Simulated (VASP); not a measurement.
# WSeS in VASP: single point with PBEsol+D4

Aim: the single point of WSeS with PBEsol+D4.

All numbers are computed with VASP 6.6.1; they aren't measurements. Logs are shortened: lines on timing, memory, paths and dates and some standing lists are left out, and cuts for length are marked.

## 1. The cell of the first run

The cell holds a sheet with vacuum, 3 atoms: a = 3.189 Å, b = 3.189 Å, c = 30.200 Å, α = 90.00°, β = 90.00°, γ = 120.00°.

## 2. Single point, PBEsol+D4

INCAR

```
ALGO = Normal
DIPOL = 0.5 0.5 0.284
EDIFF = 1E-6
ENCUT = 400
GGA = PS
GGA_COMPAT = False
IDIPOL = 3
ISIF = 2
ISMEAR = 0
IVDW = 13
LASPH = True
LCHARG = False
LDIPOL = True
LREAL = False
LWAVE = False
NBANDS = 20
NELM = 120
NELMDL = -8
PREC = Accurate
SIGMA = 0.03
```

KPOINTS

```
k-points
0
Gamma
  12 12 1
```

POSCAR

```
WSeS
1.0
    3.1894746714      0.0000000000      0.0000000000
   -1.5947373357      2.7621660902      0.0000000000
    0.0000000000      0.0000000000     30.1999999990
S W Se
1 1 1
Direct
    0.6666666667      0.3333333333      0.2311691732
    0.3333333333      0.6666666667      0.2820874850
    0.6666666667      0.3333333333      0.3387300968
```

Potentials or basis: VASP PAW PBE potentials, release 64 (S, W_sv, Se).

Command:

```console
cat potpaw_PBE.64/S/POTCAR potpaw_PBE.64/W_sv/POTCAR potpaw_PBE.64/Se/POTCAR > POTCAR
mpirun -np 1 vasp_std > vasp.out
```

OUTCAR:

```text
EDIFF = 1E-6
   ENCUT = 400
   GGA = PS
   ISIF = 2
   ISMEAR = 0
   IVDW = 13
   LASPH = True
   LREAL = False
   NELM = 120
   NELMDL = -8
   PREC = Accurate

 ion  position               nearest neighbor table
   1  0.667  0.333  0.231-   2 2.40   2 2.40   2 2.40
   2  0.333  0.667  0.282-   1 2.40   1 2.40   1 2.40   3 2.51   3 2.51   3 2.51
   3  0.667  0.333  0.339-   2 2.51   2 2.51   2 2.51

  LATTYP: Found a hexagonal cell.
 ALAT       =     3.1894746714
 C/A-ratio  =     9.4686439337

  Lattice vectors:

 A1 = (   3.1894746714,   0.0000000000,   0.0000000000)
 A2 = (  -1.5947373357,   2.7621660902,   0.0000000000)
 A3 = (   0.0000000000,   0.0000000000,  30.1999999990)

Analysis of symmetry for initial positions (statically):
=====================================================================
 Subroutine PRICEL returns:
 Original cell was already a primitive cell.

 Routine SETGRP: Setting up the symmetry group for a
 hexagonal supercell.

 Subroutine GETGRP returns: Found  6 space group operations
 (whereof  6 operations were pure point group operations)
 out of a pool of 24 trial point group operations.

The static configuration has the point symmetry C_3v.

Analysis of symmetry for dynamics (positions and initial velocities):
=====================================================================
 Subroutine PRICEL returns:
 Original cell was already a primitive cell.

 Routine SETGRP: Setting up the symmetry group for a
 hexagonal supercell.

 Subroutine GETGRP returns: Found  6 space group operations
 (whereof  6 operations were pure point group operations)
 out of a pool of 24 trial point group operations.

The dynamic configuration has the point symmetry C_3v.

 Subroutine INISYM returns: Found  6 space group operations
 (whereof  6 operations are pure point group operations),
 and found     1 'primitive' translations

----------------------------------------------------------------------------------------

                                     Primitive cell

  volume of cell :     266.0577

  direct lattice vectors                    reciprocal lattice vectors
     3.189474671  0.000000000  0.000000000     0.313531256  0.181017355  0.000000000
    -1.594737336  2.762166090  0.000000000     0.000000000  0.362034710  0.000000000
     0.000000000  0.000000000 30.199999999     0.000000000  0.000000000  0.033112583

  length of vectors
     3.189474671  3.189474671 30.199999999     0.362034710  0.362034710  0.033112583

  position of ions in fractional coordinates (direct lattice)
     0.666666667  0.333333333  0.231169173
     0.333333333  0.666666667  0.282087485
     0.666666667  0.333333333  0.338730097

  ion indices of the primitive-cell ions
   primitive index   ion index
                 1           1
                 2           2
                 3           3

----------------------------------------------------------------------------------------

 KPOINTS: k-points

Automatic generation of k-mesh.
 Grid dimensions read from file:
 generate k-points for:   12   12    1

 Generating k-lattice:

  Cartesian coordinates                     Fractional coordinates (reciprocal lattice)
     0.026127605  0.015084780  0.000000000     0.083333333 -0.000000000  0.000000000
     0.000000000  0.030169559  0.000000000     0.000000000  0.083333333  0.000000000
     0.000000000  0.000000000  0.033112583     0.000000000  0.000000000  1.000000000

  Length of vectors
     0.030169559  0.030169559  0.033112583

  Shift w.r.t. Gamma in fractional coordinates (k-lattice)
     0.000000000  0.000000000  0.000000000

 Subroutine IBZKPT returns following result:
 ===========================================

 Found     19 irreducible k-points:

 Following reciprocal coordinates:
            Coordinates               Weight
  0.000000  0.000000  0.000000      1.000000
  0.083333  0.000000  0.000000      6.000000
  0.166667  0.000000  0.000000      6.000000
  0.250000 -0.000000  0.000000      6.000000
  0.333333  0.000000  0.000000      6.000000
  0.416667  0.000000  0.000000      6.000000
[... 11 lines left out ...]
  0.333333  0.250000  0.000000     12.000000
  0.333333  0.333333  0.000000      2.000000
   k-points           NKPTS =     19   k-points in BZ     NKDIM =     19   number of bands    NBANDS=     20
   number of dos      NEDOS =    301   number of ions     NIONS =      3
   total plane-waves  NPLWV = 115200
   dimension x,y,z NGX =    24 NGY =   24 NGZ =  200
   dimension x,y,z NGXF=    48 NGYF=   48 NGZF=  400
   ions per type =               1   1   1
   NGX,Y,Z   is equivalent  to a cutoff of  12.51, 12.51, 11.01 a.u.
   NGXF,Y,Z  is equivalent  to a cutoff of  25.02, 25.02, 22.02 a.u.
 SYSTEM =  unknown system
   PREC   = accura    normal or accurate (medium, high low for compatibility)
   ISTART =      0    job   : 0-new  1-cont  2-samecut
   ICHARG =      2    charge: 1-file 2-atom 10-const
   ISPIN  =      1    spin polarized calculation?
   LNONCOLLINEAR =      F non collinear calculations
   LSORBIT =      F    spin-orbit coupling
   LASPH  =      T    aspherical Exc in radial PAW
   ENCUT  =  400.0 eV  29.40 Ry    5.42 a.u.   5.20  5.20 49.25*2*pi/ulx,y,z
   NELM   =    120;   NELMIN=  2; NELMDL= -8     # of ELM steps
   EDIFF  = 0.1E-05   stopping-criterion for ELM
   LREAL  =      F    real-space projection
   EDIFFG = 0.1E-04   stopping-criterion for IOM
   NSW    =      0    number of steps for IOM
   IBRION =     -1    ionic relax: 0-MD 1-quasi-New 2-CG
   NFREE  =      0    steps in history (QN), initial steepest desc. (CG)
   ISIF   =      2    stress and relaxation
   ISYM   =      2    0-nonsym 1-usesym 2-fastsym
   POTIM  = 0.5000    time-step for ionic-motion
   TEBEG  =    0.0;   TEEND  =   0.0 temperature during run
   PSTRESS=    0.0 pullay stress
   NELECT =      26.0000    total number of electrons
   NUPDOWN=      -1.0000    fix difference up-down
   EMIN   =  10.00;   EMAX   =-10.00  energy-range for DOS
   EFERMI =   0.00;   METHOD = LEGACY
   ISMEAR =     0;   SIGMA  =   0.03  broadening in eV -4-tet -1-fermi 0-gaus
   EFERMI_NEDOS =   21; number of points for ismear=-14 and -15
   IALGO  =     38    algorithm
   IMIX   =      4    mixing-type and parameters
     AMIX     =   0.40;   BMIX     =  1.00
     AMIX_MAG =   1.60;   BMIX_MAG =  1.00
  volume/ion in A,a.u.               =      88.69       598.48
  Fermi-wavevector in a.u.,A,eV,Ry     =   0.754062  1.424971  7.736411  0.568610
  Thomas-Fermi vector in A             =   1.851644
   LORBIT       =      0    0 simple, 1 ext, 2 COOP (PROOUT), +10 PAW based schemes
   GGA     = PS    functional components
   LHFCALC =     F    Hartree Fock is set to
   AEXX    =    0.0000 exact exchange contribution
   IVDW    =    13    specifies the selected vdW correction
   LEPSILON=     F    determine dielectric tensor
   LRPA    =     F    only Hartree local field effects (RPA)
 non-spin polarized calculation
 Gauss-broadening in eV      SIGMA  =   0.03
  energy-cutoff  :      400.00
  volume of cell :      266.06
 maximum number of plane-waves:      4876
 NGX is ok and might be reduce to    24
   NGX = 11   NGY = 11   NGZ = 99

 number of electron      25.9999999 magnetization

 dipolmoment           0.000000      0.000000     -0.033222 electrons x Angstroem

 Free energy of the ion-electron system (eV)
  ---------------------------------------------------
  ext. energy  EPLUGINS =         0.00000000
  ---------------------------------------------------
  free energy    TOTEN  =       -24.20897705 eV

  energy without entropy =      -24.20897705  energy(sigma->0) =      -24.20897705

 E-fermi :  -2.6231     XC(G=0):  -2.6708

 val. band max:       -2.9345575437   @ k =   0.3333   0.3333   0.0000
 cond. band min:      -1.1284606438   @ k =   0.1667   0.1667   0.0000
 fundamental gap:      1.8060968999
 Fermi energy:        -2.6230554675

 k-point     1 :       0.0000    0.0000    0.0000
  band No.  band energies     occupation
      1     -76.8049      2.00000
      2     -41.0932      2.00000
      3     -40.8988      2.00000
      4     -40.8988      2.00000
      5     -17.9193      2.00000
      6     -16.3422      2.00000
[... 12 lines left out ...]
     19       2.2833      0.00000
     20       2.4451      0.00000

 k-point     2 :       0.0833    0.0000    0.0000
  band No.  band energies     occupation
      1     -76.8038      2.00000
      2     -41.0890      2.00000
      3     -40.9213      2.00000
      4     -40.9041      2.00000
      5     -17.8026      2.00000
      6     -16.2890      2.00000
[... 12 lines left out ...]
     19       2.4836      0.00000
     20       2.6210      0.00000

 k-point     3 :       0.1667    0.0000    0.0000
  band No.  band energies     occupation
      1     -76.8008      2.00000
      2     -41.0776      2.00000
      3     -40.9824      2.00000
      4     -40.9183      2.00000
      5     -17.4679      2.00000
      6     -16.1378      2.00000
[... 12 lines left out ...]
     19       2.9122      0.00000
     20       3.0447      0.00000

 k-point     4 :       0.2500   -0.0000    0.0000
  band No.  band energies     occupation
      1     -76.7967      2.00000
      2     -41.0649      2.00000
      3     -41.0617      2.00000
      4     -40.9377      2.00000
      5     -16.9640      2.00000
      6     -15.9142      2.00000
[... 314 lines left out ...]
 k-point    18 :       0.3333    0.2500    0.0000
  band No.  band energies     occupation
      1     -76.7870      2.00000
      2     -41.1696      2.00000
      3     -41.0713      2.00000
      4     -41.0249      2.00000
      5     -15.4364      2.00000
      6     -15.2291      2.00000
[... 12 lines left out ...]
     19       4.6366      0.00000
     20       5.9573      0.00000

 k-point    19 :       0.3333    0.3333    0.0000
  band No.  band energies     occupation
      1     -76.7864      2.00000
      2     -41.1436      2.00000
      3     -41.1110      2.00000
      4     -41.0228      2.00000
      5     -15.3392      2.00000
      6     -15.1722      2.00000
[... 12 lines left out ...]
     19       4.0181      0.00000
     20       6.2422      0.00000

------------------------ aborting loop because EDIFF is reached ----------------------------------------

 vacuum level on the upper side and lower side of the slab       (xc-potential included)        -0.341         0.328

  DFT-D4 for vdW energy calculation

  Edisp (eV):   -0.55487

  FORCE on cell =-STRESS in cart. coord.  units (eV):
  Direction    XX          YY          ZZ          XY          YZ          ZX
  --------------------------------------------------------------------------------------
  -------------------------------------------------------------------------------------
  Total       0.08636     0.08636     0.11988     0.00000     0.00000     0.00000
  in kB       0.52003     0.52003     0.72189     0.00000     0.00000     0.00000
  external pressure =        0.59 kB  Pullay stress =        0.00 kB

 VOLUME and BASIS-vectors are now :
 -----------------------------------------------------------------------------
  energy-cutoff  :      400.00
  volume of cell :      266.06
      direct lattice vectors                 reciprocal lattice vectors
     3.189474671  0.000000000  0.000000000     0.313531256  0.181017355  0.000000000
    -1.594737336  2.762166090  0.000000000     0.000000000  0.362034710  0.000000000
     0.000000000  0.000000000 30.199999999     0.000000000  0.000000000  0.033112583

 POSITION                                       TOTAL-FORCE (eV/Angst)
 -----------------------------------------------------------------------------------
      1.59474      0.92072      6.98131         0.000000     -0.000000     -0.020718
     -0.00000      1.84144      8.51904        -0.000000      0.000000     -0.040845
      1.59474      0.92072     10.22965         0.000000     -0.000000      0.061563
 -----------------------------------------------------------------------------------
    total drift:                                0.000000     -0.000000     -0.000570

  FREE ENERGIE OF THE ION-ELECTRON SYSTEM (eV)
  ---------------------------------------------------
  free  energy   TOTEN  =       -24.7638509031 eV

  energy  without entropy=      -24.7638509031  energy(sigma->0) =      -24.76385090

 vacuum level on the upper side and lower side of the slab         2.146         2.828
```

It took 4.2 min on 1 thread of AMD EPYC 7R43 (Zen 3), shared host; peak memory 0.31 GiB.

What came out:

```
Free energy                : -24.7639 eV
Largest force              : 0.062 eV/Å
Band gap on the k mesh     : 1.81 eV (least direct gap 1.91 eV)
Dispersion energy per atom : -0.185 eV
```

Forces on the atoms (eV/Å):
```
S    0.000  0.000 -0.021
W    0.000  0.000 -0.041
Se   0.000  0.000  0.062
```

Caveat: the PAW data sets were made with another functional, which shifts forces and pressure a little; spin-orbit coupling is left out, which moves the levels of the heavy elements.
